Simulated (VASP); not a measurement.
OSZICAR of a VASP run on ZnS:

### OSZICAR
```
       N       E                     dE             d eps       ncg     rms          rms(c)
DAV:   1     0.123762668176E+04    0.12376E+04   -0.66904E+04  1320   0.127E+03
DAV:   2     0.105421653100E+03   -0.11322E+04   -0.10877E+04  1464   0.321E+02
DAV:   3    -0.676966562914E+02   -0.17312E+03   -0.17191E+03  1452   0.132E+02
DAV:   4    -0.778138285161E+02   -0.10117E+02   -0.10067E+02  1504   0.297E+01
DAV:   5    -0.781714033664E+02   -0.35757E+00   -0.35712E+00  1592   0.540E+00    0.235E+01
DAV:   6    -0.732379804190E+02    0.49334E+01   -0.11132E+01  1800   0.507E+01    0.178E+01
DAV:   7    -0.737470086017E+02   -0.50903E+00   -0.16990E+01  1432   0.111E+01    0.571E+00
DAV:   8    -0.734091043907E+02    0.33790E+00   -0.14485E+00  1624   0.117E+01    0.206E+00
DAV:   9    -0.733825403221E+02    0.26564E-01   -0.45601E-01  1672   0.711E+00    0.869E-01
DAV:  10    -0.733847569322E+02   -0.22166E-02   -0.58040E-02  1584   0.313E+00    0.590E-01
DAV:  11    -0.733867608552E+02   -0.20039E-02   -0.15630E-02  1480   0.571E-01    0.500E-01
DAV:  12    -0.733880403461E+02   -0.12795E-02   -0.44523E-03  1600   0.151E+00    0.151E-01
DAV:  13    -0.733883728734E+02   -0.33253E-03   -0.19221E-03  1568   0.456E-01    0.131E-01
DAV:  14    -0.733882647044E+02    0.10817E-03   -0.23077E-04  1672   0.286E-01    0.540E-02
DAV:  15    -0.733883307603E+02   -0.66056E-04   -0.30389E-04  1544   0.131E-01    0.227E-02
DAV:  16    -0.733884277717E+02   -0.97011E-04   -0.20056E-04  1512   0.165E-01    0.334E-02
DAV:  17    -0.733884685594E+02   -0.40788E-04   -0.10811E-04  1424   0.203E-01    0.768E-03
DAV:  18    -0.733884952094E+02   -0.26650E-04   -0.41597E-05  1296   0.515E-02    0.116E-02
DAV:  19    -0.733885260048E+02   -0.30795E-04   -0.86913E-06   928   0.330E-02    0.965E-03
DAV:  20    -0.733885676595E+02   -0.41655E-04   -0.12242E-05   892   0.427E-02    0.421E-03
DAV:  21    -0.733885752531E+02   -0.75936E-05   -0.49044E-06   968   0.887E-03
   1 F= -.73388575E+02 E0= -.73388575E+02  d E =-.733886E+02
       N       E                     dE             d eps       ncg     rms          rms(c)
DAV:   1    -0.733892771593E+02   -0.70950E-03   -0.16749E-01  1348   0.132E+00    0.904E-02
DAV:   2    -0.733894319552E+02   -0.15480E-03   -0.17898E-03  1488   0.153E-01    0.410E-02
DAV:   3    -0.733894303979E+02    0.15573E-05   -0.64896E-05  1480   0.714E-02    0.318E-02
DAV:   4    -0.733894299140E+02    0.48391E-06   -0.10685E-05   864   0.592E-02
   2 F= -.73389430E+02 E0= -.73389430E+02  d E =-.854661E-03
       N       E                     dE             d eps       ncg     rms          rms(c)
DAV:   1    -0.733892705422E+02    0.15986E-03   -0.15069E+00  1340   0.396E+00    0.266E-01
DAV:   2    -0.733906314992E+02   -0.13610E-02   -0.16016E-02  1504   0.447E-01    0.122E-01
DAV:   3    -0.733905993783E+02    0.32121E-04   -0.51981E-04  1496   0.204E-01    0.939E-02
DAV:   4    -0.733905807379E+02    0.18640E-04   -0.12357E-04  1624   0.175E-01    0.577E-02
DAV:   5    -0.733905816010E+02   -0.86309E-06   -0.94004E-05  1544   0.750E-02
   3 F= -.73390582E+02 E0= -.73390582E+02  d E =-.200635E-02
```

Q: Which electronic solver shows in the log?

A: It is blocked Davidson (ALGO = Normal, or the opening steps of other solvers). The INCAR had ALGO = Normal.

Q: Can the final energy be trusted as converged?

A: The calculation finished and met its thresholds. It stopped with EDIFF = 1E-5, NELM = 100, NSW = 120 and EDIFFG = -0.03 after 3 ionic steps (PBEsol GGA, plane waves, VASP's PBE PAW potentials (set 64)).

The cell is a thin slab with vacuum, built from ZnS (wurtzite, the high-temperature form): (110) face.
